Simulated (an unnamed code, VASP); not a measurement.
**SnPt in two plane-wave programs**

One calculation is typed for both programs; each brings its own data sets. How far apart do they land? The cell is generated by rule, not measured, and may not be a known phase. The cell is taken from a series of runs on this material, whose earlier steps may have relaxed, scaled, displaced or heated it; both programs get it as it stands.

Main program and level: unnamed code; plane waves, with VASP 6.6.1 beside it; LDA.

The structure was built from a prototype and need not be the compound's stable phase.

### 1. The structure

It takes space group I-42m (No. 121, tetragonal). Conventional cell: a = 5.907 Å, b = 5.907 Å, c = 11.813 Å, α = 90.00°, β = 90.00°, γ = 90.00°. Nearest to Pt lie 4 Sn at 2.55 to 2.57 Å. Nearest to Sn lie 4 Pt at 2.56 Å. Sn has 4 Pt at 2.55 to 2.57 Å nearest. Farther neighbours are not listed.

### 2. VASP: single point, LDA, pair 1

With cell and atoms fixed, the geometry can't cause a difference; cores, projectors, grids and the points listed under the comparison can.

Lines of VASP's logs that name or quote its potential files are left out.

Contents of INCAR:

```
SYSTEM = SnPt
PREC = Accurate
ENCUT = 500
EDIFF = 1E-06
NELM = 120
ISMEAR = 1
SIGMA = 0.15
LREAL = .FALSE.
ALGO = Normal
GGA = PW92
NBANDS = 59
LASPH = .TRUE.
LORBIT = 11
LWAVE = .FALSE.
LCHARG = .FALSE.
ISIF = 2
GGA_COMPAT = .FALSE.
KPAR = 2
```

Contents of POSCAR:

```
SnPt
1.0
    0.0000000000      0.0000000000     -5.9066587008
    5.9066587008      0.0000000000      0.0000000000
    2.9533293504     -5.9066587008     -2.9533293504
Pt Sn
4 4
Direct
    0.7395393640      0.2395393640      0.5000000000
    0.2604606360      0.7604606360      0.5000000000
    0.5104606360      0.4895393640      0.0000000000
    0.9895393640      0.0104606360      0.0000000000
    0.6250000000      0.6250000000      0.2500000000
    0.1250000000      0.1250000000      0.2500000000
    0.3631489682      0.8631489682      0.7737020636
    0.8868510318      0.3868510318      0.7262979364
```

Contents of KPOINTS:

```
Automatic mesh
0
Gamma
6 6 6
0 0 0
```

Potentials, in the order of the species: Pt and Sn_d (LDA family, release 64).

Started as:

```console
mpirun -np 2 vasp_std
```

Numbers of over 12 decimals in the logs are rounded to 6 here.

The log of the run:

```text
[banner, memory and clock lines left out]
running    2 mpi-ranks, on    1 nodes
 distrk:  each k-point on    1 cores,    2 groups
 distr:  one band on    1 cores,    1 groups

 POSCAR found type information on POSCAR PtSn
 POSCAR found :  2 types and       8 ions
|                                                                             |
|               ----> ADVICE to this user running VASP <----                  |
|                                                                             |
|     You enforced a specific xc type in the INCAR file but a different       |
|     [... a line on the potential file left out ...]
|     I HOPE YOU KNOW WHAT YOU ARE DOING!                                     |
|                                                                             |

 LDA part: xc-table for (Slater(with rela. corr.)+PW92), standard interpolation
 POSCAR, INCAR and KPOINTS ok, starting setup
 FFT: planning ... GRIDC
 FFT: planning ... GRID_SOFT
 FFT: planning ... GRID
 WAVECAR not read
 entering main loop
       N       E                     dE             d eps       ncg     rms          rms(c)
DAV:   1     0.113916722139E+04    0.11392E+04   -0.42575E+04  3907   0.218E+03
DAV:   2     0.146913116286E+03   -0.99225E+03   -0.95685E+03  3692   0.663E+02
DAV:   3    -0.364315602146E+02   -0.18334E+03   -0.16935E+03  3911   0.210E+02
DAV:   4    -0.486771988492E+02   -0.12246E+02   -0.12015E+02  4006   0.608E+01
DAV:   5    -0.490841920924E+02   -0.40699E+00   -0.40615E+00  4146   0.113E+01    0.122E+01
DAV:   6    -0.483575580893E+02    0.72663E+00   -0.28710E+00  4193   0.758E+00    0.514E+00
DAV:   7    -0.481721965864E+02    0.18536E+00   -0.37853E-01  4404   0.405E+00    0.317E+00
DAV:   8    -0.481116927865E+02    0.60504E-01   -0.12109E-01  4356   0.181E+00    0.267E-01
DAV:   9    -0.481110246343E+02    0.66815E-03   -0.11938E-02  4550   0.871E-01    0.185E-01
DAV:  10    -0.481109040099E+02    0.12062E-03   -0.10580E-03  4068   0.232E-01    0.478E-02
DAV:  11    -0.481108999847E+02    0.40252E-05   -0.92692E-05  4436   0.554E-02    0.161E-02
DAV:  12    -0.481109010791E+02   -0.10944E-05   -0.14699E-05  4394   0.339E-02    0.475E-03
DAV:  13    -0.481109010373E+02    0.41831E-07   -0.54425E-07  2058   0.595E-03
   1 F= -.48110901E+02 E0= -.48110708E+02  d E =-.580092E-03
```

OUTCAR, selected parts (step 2):

```text
ion  position               nearest neighbor table
   1  0.740  0.240  0.500-   8 2.55   6 2.56   5 2.56   7 2.57
   2  0.260  0.760  0.500-   8 2.55   6 2.56   5 2.56   7 2.57
   3  0.510  0.490  0.000-   7 2.55   6 2.56   5 2.56   8 2.57
   4  0.990  0.010  0.000-   7 2.55   6 2.56   5 2.56   8 2.57
   5  0.625  0.625  0.250-   1 2.56   2 2.56   3 2.56   4 2.56
   6  0.125  0.125  0.250-   1 2.56   2 2.56   3 2.56   4 2.56
   7  0.363  0.863  0.774-   3 2.55   4 2.55   1 2.57   2 2.57
   8  0.887  0.387  0.726-   1 2.55   2 2.55   3 2.57   4 2.57

  LATTYP: Found a body centered tetragonal cell.
 ALAT       =     5.9066587008
 C/A-ratio  =     2.0000000000

 Subroutine GETGRP returns: Found  8 space group operations
 (whereof  2 operations were pure point group operations)

The static configuration has the point symmetry C_1h.
 The point group associated with its full space group is D_2d.

 Found     30 irreducible k-points:

   k-points           NKPTS =     30   k-points in BZ     NKDIM =     30   number of bands    NBANDS=     59

   dimension x,y,z NGX =    48 NGY =   48 NGZ =   54
   dimension x,y,z NGXF=    96 NGYF=   96 NGZF=  108

   ENCUT  =  500.0 eV  36.75 Ry    6.06 a.u.  10.77 10.77 13.19*2*pi/ulx,y,z

   NELECT =      96.0000    total number of electrons

 k-points in reciprocal lattice and weights: Automatic mesh
   0.00000000  0.00000000  0.00000000       0.005
   0.16666667  0.00000000  0.00000000       0.037
   0.33333333  0.00000000  0.00000000       0.037
   0.50000000  0.00000000  0.00000000       0.019
   0.16666667  0.16666667  0.00000000       0.037
   0.33333333  0.16666667  0.00000000       0.074
   0.50000000  0.16666667 -0.00000000       0.074
  -0.33333333  0.16666667 -0.00000000       0.074
  -0.16666667  0.16666667  0.00000000       0.019
[...]
-0.16666667 -0.16666667  0.33333333       0.019
   0.00000000  0.00000000  0.50000000       0.005

 average (electrostatic) potential at core
       1 -67.7161       2 -67.7161       3 -67.7161       4 -67.7161       5-100.2939
       6-100.2939       7-100.2972       8-100.2972

 E-fermi :   6.2000

 k-point     1 :       0.0000    0.0000    0.0000
  band No.  band energies     occupation
    ...
     45       4.0698      2.00000
     46       4.8957      2.00000
     47       4.9014      2.00000
     48       5.2364      2.00000
     49       5.2853      2.00000
     50       6.4998     -0.01605
     51       6.4998     -0.01605
     52       6.7002     -0.00003
     53       6.7002     -0.00003
     54      11.4022      0.00000
    ...

 k-point     2 :       0.1667    0.0000    0.0000
  band No.  band energies     occupation
    ...
     45       4.3243      2.00000
     46       4.8631      2.00000
     47       4.8726      2.00000
     48       5.4275      2.00000
     49       5.6817      2.00001
     50       6.3795     -0.07066
     51       6.6621     -0.00012
     52       7.1092     -0.00000
     53       7.2002     -0.00000
     54      10.2380      0.00000
    ...

 k-point     3 :       0.3333    0.0000    0.0000
  band No.  band energies     occupation
    ...
     45       4.7428      2.00000
     46       4.9843      2.00000
     47       5.3898      2.00000
     48       5.5031      2.00000
     49       6.0149      2.07089
     50       6.5355     -0.00690
     51       7.0487     -0.00000
     52       7.9939     -0.00000
     53       8.1083     -0.00000
     54       8.4430     -0.00000
    ...

  Total       -0.2556005      0.0088345     -0.2556005      0.0000000     -0.0000000      0.0000000
  in kB       -1.9872234      0.0686862     -1.9872234      0.0000000     -0.0000000      0.0000000
  external PRESSURE =      -1.3019202 kB  Pullay stress =       0.0000000 kB

  energy-cutoff  :      500.00
  volume of cell :      206.08
      direct lattice vectors                 reciprocal lattice vectors
     0.000000000  0.000000000 -5.906658701     0.000000000  0.084650227 -0.169300454
     5.906658701  0.000000000  0.000000000     0.169300454  0.084650227  0.000000000
     2.953329350 -5.906658701 -2.953329350     0.000000000 -0.169300454  0.000000000

 POSITION                                       TOTAL-FORCE (eV/Angst)
 -----------------------------------------------------------------------------------
      2.89154     -2.95333     -5.84487        -0.022309     -0.021093      0.022309
      5.96845     -2.95333     -3.01512         0.022309     -0.021093     -0.022309
      2.89154      0.00000     -3.01512        -0.022309      0.021093     -0.022309
      0.06179      0.00000     -5.84487         0.022309      0.021093      0.022309
      4.42999     -1.47666     -4.42999         0.000000      0.000000     -0.000000
      1.47666     -1.47666     -1.47666        -0.000000      0.000000     -0.000000
      7.38332     -4.56999     -4.42999         0.000000     -0.034775     -0.000000
      4.42999     -4.28999     -7.38332         0.000000      0.034775     -0.000000
 -----------------------------------------------------------------------------------
    total drift:                                0.000005      0.000000     -0.000005

  FREE ENERGIE OF THE ION-ELECTRON SYSTEM (eV)
  ---------------------------------------------------
  free  energy   TOTEN  =       -48.1109010373 eV

  energy  without entropy=      -48.1103209450  energy(sigma->0) =      -48.11070767

 total charge
# of ion       s       p       d       tot
------------------------------------------
    1        0.787   0.376   8.256   9.419
    2        0.787   0.376   8.256   9.419
    3        0.787   0.376   8.256   9.419
    4        0.787   0.376   8.256   9.419
    5        1.193   1.144  10.075  12.412
    6        1.193   1.144  10.075  12.412
    7        1.193   1.141  10.073  12.406
    8        1.193   1.141  10.073  12.406
--------------------------------------------------
tot          7.920   6.073  73.318  87.311

[... 3 further parts left out ...]
```

The run ends at a pressure of -0.13 GPa, with forces up to 0.038 eV/Å.

### 3. The unnamed code: single point, LDA, pair 1

The unnamed code runs on its default PAW (the set named soft_2) files.

The same cell, functional (in two slightly different forms), mesh and smearing now go to the unnamed code, which takes its cutoff from its data sets.

Contents of input.yaml:

```yaml
crystal:
  lattice:
    - [0.0, 0.0, -5.9066587008]
    - [5.9066587008, 0.0, 0.0]
    - [2.9533293504, -5.9066587008, -2.9533293504]
  atoms:
    - { symbol: Pt, position: [0.739539364, 0.239539364, 0.5] }
    - { symbol: Pt, position: [0.260460636, 0.760460636, 0.5] }
    - { symbol: Pt, position: [0.510460636, 0.489539364, 0.0] }
    - { symbol: Pt, position: [-0.010460636, 0.010460636, 0.0] }
    - { symbol: Sn, position: [0.625, 0.625, 0.25] }
    - { symbol: Sn, position: [0.125, 0.125, 0.25] }
    - { symbol: Sn, position: [0.3631489682, 0.8631489682, 0.7737020636] }
    - { symbol: Sn, position: [0.8868510318, 0.3868510318, 0.7262979364] }
kpoints:
  mp_grid: { grid: [6, 6, 6] }
hamiltonian:
  xc: lda
scf:
  occupations: { method: methfessel_paxton, width: 0.15 }
output:
  forces: true
  stress: true
  eigenvalues: true
```

Started as:

```console
dft run input.yaml --threads 4 --pin off --max-ram 7168MiB --backend cpu --events-out ev --progress --plain --runs-dir out
```

The log of the run:

```text
Engine: dft, aarch64-unknown-linux-gnu
Pseudopotentials: kind: paw
Pseudopotential: Pt, paw, valence charge 18, recommended cutoff 420 eV (normal), Pt.paw
Pseudopotential: Sn, paw, valence charge 14, recommended cutoff 420 eV (normal), Sn.paw
Functional definition: SPW92
  exchange = slater_x
  correlation = pw_c
Crystal: 8 atoms, lattice volume = 206.075 Å³
Basis set: ecut = 420 eV, 4035 PW (Γ)
Bands: 77, of which v1, the nominal top of the filled ones, is band 64 counted from 1 (63 counted from 0)
Symmetry: 8 space group operations
Space group: I-42m (ITA 121), of the structure as read, at distance tolerance 5.9e-5 Å
k-points: 30 of 216 (time reversal used)
Non-local potential: Pt, projectors of the file, l = 0: 3, l = 1: 2, l = 2: 2, l = 3: 1
Non-local potential: Sn, projectors of the file, l = 0: 2, l = 1: 2, l = 2: 2, l = 3: 2
PAW form: soft (Blöchl's): semilocal exchange-correlation on the pseudo side does not see the compensation charge
PAW frozen core: Pt, regenerated for the run's functional, and the local potential with it (the file was generated under x = pbe(κ = 0.804, μ = 0.219515), c = pbe(β = 0.066725))
PAW frozen core: Sn, regenerated for the run's functional, and the local potential with it (the file was generated under x = pbe(κ = 0.804, μ = 0.219515), c = pbe(β = 0.066725))
PAW one-centre angular grid: Pt, 590 points (default); XC on 64 Gauss nodes
PAW one-centre angular grid: Sn, 590 points (default); XC on 64 Gauss nodes
Initial density: superposition of atomic densities (neutral atoms: chi_scale 0, normalization atom), corrected by the library's trained network
Initial wavefunctions: pseudopotential atomic-orbital guess
Functional: x = slater, c = lda
SCF iter   1: F=—  HF=-72498.264572 eV  |F-HF|=—  |Δ(HF+E_count)|=         —  Δρ=5.67e-3  dr2=3.79e-2  ethr=1.77e-3  ⟨swp⟩=6.1  Hψ=8628  notcnv=0  defer=10
preconditioner: auto → LDOS  [metal: Δε(μ)=0.022 eV  Ē_g=14.607 eV  σ=0.150 eV  W_gap=0.12  n_scr=60 (ndim 8)  ℏωp=25.3 eV  f_vac=0.037  D(μ)=4.15/eV (n_scr^D=22)  β→1.0]
SCF iter   2: F=—  HF=-72498.257876 eV  |F-HF|=—  |Δ(HF+E_count)|=   6.70e-3  S|Δr|=    0.00e0  Δρ=2.92e-3  dr2=1.57e-2  ethr=2.96e-5  ⟨swp⟩=2.0  Hψ=4137  notcnv=0  defer=20
SCF iter   3: F=—  HF=-72498.250616 eV  |F-HF|=—  |Δ(HF+E_count)|=   7.26e-3  S|Δr|=    0.00e0  Δρ=4.97e-4  dr2=4.08e-4  ethr=1.23e-5  ⟨swp⟩=2.0  Hψ=3596  notcnv=0  defer=20
SCF iter   4: F=—  HF=-72498.250488 eV  |F-HF|=—  |Δ(HF+E_count)|=   1.28e-4  S|Δr|=    0.00e0  Δρ=1.25e-4  dr2=3.99e-5  ethr=3.19e-7  ⟨swp⟩=2.0  Hψ=3988  notcnv=0  defer=20
SCF iter   5: F=—  HF=-72498.250533 eV  |F-HF|=—  |Δ(HF+E_count)|=   4.43e-5  S|Δr|=    0.00e0  Δρ=3.43e-5  dr2=4.81e-6  ethr=3.11e-8  ⟨swp⟩=2.0  Hψ=3681  notcnv=0  defer=20
SCF iter   6: F=—  HF=-72498.250532 eV  |F-HF|=—  |Δ(HF+E_count)|=   9.66e-7  S|Δr|=    0.00e0  Δρ=1.15e-5  dr2=3.63e-7  ethr=3.76e-9  ⟨swp⟩=2.1  Hψ=3511  notcnv=0  defer=20
SCF iter   7: F=-72498.250531 eV  HF=-72498.250532 eV  |F-HF|=3.11e-8  |Δ(HF+E_count)|=   5.96e-8  S|Δr|=    0.00e0  Δρ=3.14e-6  dr2=4.33e-8  ethr=7.81e-11  ⟨swp⟩=10.9  Hψ=10136  notcnv=0
SCF 1 converged in 7 iterations: F = -72498.250531 eV  dr2 = 4.33e-8
  greatest PAW one-centre occupation: 1.000 electrons in one spin orbital (limit 2), on the Pt atom at site 3 (counted from 0), in its partial waves of l = 0
SCF converged after 7 iterations
Stability not checked: this state was not tested for a lower state beside it, because cold or Methfessel-Paxton smearing, or corrected tetrahedra, fill the levels in a way that the test cannot read (fill_not_monotonic; see scf.lower_state_search)
Free energy (F): -72498.250531 eV
Harris-Foulkes:  -72498.250532 eV  (|F-HF|=3.11e-8)
Internal energy: -72498.249607 eV  (E = F + TS)
E sigma→0 (E₀):  -72498.250300 eV
Entropy (-TS):   -0.000924 eV (-0.116 meV/atom)
Fermi energy:    11.084797 eV
--- Per-component energies (eV) ---
  E_band       = -1686.549451
  E_kinetic    = 3318.644784
  E_local      = -13858.967170  (includes V_loc(G=0)·N_el)
  E_nonlocal   = 723.067387
  E_hartree    = 6178.508759
  E_xc         = -2555.502408
  E_vxc        = -1603.057826  (∫ρ·V_xc dr)
  E_paw        = -52703.443814  (= ΣΔE_a)
  E_vpaw       = -2623.247957  (= ΣTr[D̂ρ^β])
  E_aug_tail   = 0.000655  (compensation charges beyond the density's cutoff)
  E_ewald      = -13604.112872
  E_core_change = 3.555071  (= ΣΔE_core)
  E_smearing   = -0.000924  (= −TS)
  E_closure    = -0.000000  (closes the sum)
  Σ components = -72498.250531   (vs F -72498.250531, Δ=0.00e0)
--- Forces (eV/Å), atoms counted from 1 ---
  atom   1  Pt    -0.01901198    -0.02071972     0.01901198
  atom   2  Pt     0.01901198    -0.02071972    -0.01901198
  atom   3  Pt    -0.01901198     0.02071972    -0.01901198
  atom   4  Pt     0.01901198     0.02071972     0.01901198
  atom   5  Sn     0.00000000     0.00000000     0.00000000
  atom   6  Sn    -0.00000000     0.00000000     0.00000000
  atom   7  Sn    -0.00000000    -0.02705571     0.00000000
  atom   8  Sn     0.00000000     0.02705571    -0.00000000
  max |Σ_I F_I| component: 9.97e-18 eV/Å
--- Stress (GPa, compression-positive) ---
       -0.446710       0.000000       0.000000
        0.000000      -0.248326       0.000000
        0.000000       0.000000      -0.446710
  P = ⅓ Tr σ = -0.3806 GPa (-3.806 kbar)
--- Band table (eV; the first three rows and the last of 30) ---
  k-point 0: bands = [... 60 lower, 8.9478, 9.7869, 9.7935, 10.1228, 10.1721, 11.3888, 11.3888, 11.5893, ... 9 higher]
  k-point 1: bands = [... 60 lower, 9.3388, 9.3668, 9.8098, 10.6110, 10.6472, 11.4705, 11.4705, 11.7625, ... 9 higher]
  k-point 2: bands = [... 60 lower, 8.8873, 8.9181, 11.0980, 11.1863, 11.2069, 11.4466, 11.4466, 12.4560, ... 9 higher]
  k-point 29: bands = [... 60 lower, 9.0189, 9.0360, 9.7376, 9.7414, 12.2706, 12.2918, 13.4991, 13.5121, ... 9 higher]
```

The job ended after 8.8 s (4 threads of Arm Neoverse V2, shared host).

The run ends at a pressure of -0.38 GPa, with forces up to 0.034 eV/Å.

### 4. Differences

Known differences besides the potentials themselves: the data sets hold 128 valence electrons in the unnamed code (on its default PAW (the set named soft_2) files) and 96 in VASP; the cutoff is 420 eV in the unnamed code and 500 eV in VASP; VASP's log shows a relativistic correction to its local exchange, the unnamed code's none. Total energies have different zeros and are not compared.

Compared:

```csv
quantity,unnamed code,VASP,difference
pressure (GPa),-0.38,-0.13,-0.25
```

The largest component of a force difference here is 8 meV/Å.

### 5. The unnamed code: single point, LDA, pair 2

A single point takes one fixed geometry, so differences don't come from the geometry; what else differs is listed under the comparison.

The cell is taken from a series of runs on this material, whose earlier steps may have relaxed, scaled, displaced or heated it; both programs get it as it stands.

input.yaml, the sections that differ from step 3:

```yaml
crystal:
  lattice:
    - [0.0, 0.0, -5.9066587008]
    - [5.9066587008, 0.0, 0.0]
    - [2.9533293504, -5.9066587008, -2.9533293504]
  atoms:
    - { symbol: Pt, position: [0.7163765273, 0.2163765273, 0.5] }
    - { symbol: Pt, position: [0.2836234727, 0.7836234727, 0.5] }
    - { symbol: Pt, position: [0.5336234727, 0.4663765273, 0.0] }
    - { symbol: Pt, position: [-0.0336234727, 0.0336234727, 0.0] }
    - { symbol: Sn, position: [0.625, 0.625, 0.25] }
    - { symbol: Sn, position: [0.125, 0.125, 0.25] }
    - { symbol: Sn, position: [0.3369073978, 0.8369073978, 0.8261852043] }
    - { symbol: Sn, position: [0.9130926022, 0.4130926022, 0.6738147957] }
# kpoints, hamiltonian, scf, output: as in step 3
```

The log of the run:

```text
[...]
Crystal: 8 atoms, lattice volume = 206.075 Å³
Basis set: ecut = 420 eV, 4035 PW (Γ)
Bands: 77, of which v1, the nominal top of the filled ones, is band 64 counted from 1 (63 counted from 0)
Symmetry: 8 space group operations
[...]
k-points: 30 of 216 (time reversal used)
[...]
k-point 0: bands = [... 60 lower, 9.0067, 9.8061, 9.8931, 9.9510, 10.4693, 11.3233, 11.3233, 11.9606, ... 9 higher]
  k-point 1: bands = [... 60 lower, 9.2813, 9.5766, 9.8547, 10.4572, 10.8505, 11.3747, 11.3747, 12.1666, ... 9 higher]
  k-point 2: bands = [... 60 lower, 8.9241, 9.2024, 10.8729, 11.2110, 11.3568, 11.4883, 11.4883, 12.7398, ... 9 higher]
  k-point 29: bands = [... 60 lower, 8.9888, 9.1708, 9.8043, 9.8538, 12.0949, 12.3153, 13.2983, 13.4670, ... 9 higher]
[key lines of the parts left out:]
SCF converged after 7 iterations
Free energy (F): -72498.267154 eV
Fermi energy:    11.125654 eV
P = ⅓ Tr σ = -3.6168 GPa (-36.168 kbar)
```

Elapsed: 8.6 s, on 4 threads of Arm Neoverse V2, shared host.

The run ends at a pressure of -3.62 GPa, with forces up to 0.18 eV/Å.

(Continued in part 2 of 2.)

[Lines on the potential files, build, host, timing and source positions are cut from VASP's logs without a mark.]

[Logs are printed without paths, hosts, clocks, repeated set-up lines and the standing remarks that a program may print on its own settings, such as how far it seeks lower states.]

[Hosts, paths, dates, database ids (printed as entryN), source tags and the programs' standing remarks are cut or masked in the printed files.]

[VASP runs that did not converge can be left out without a line of their own.]
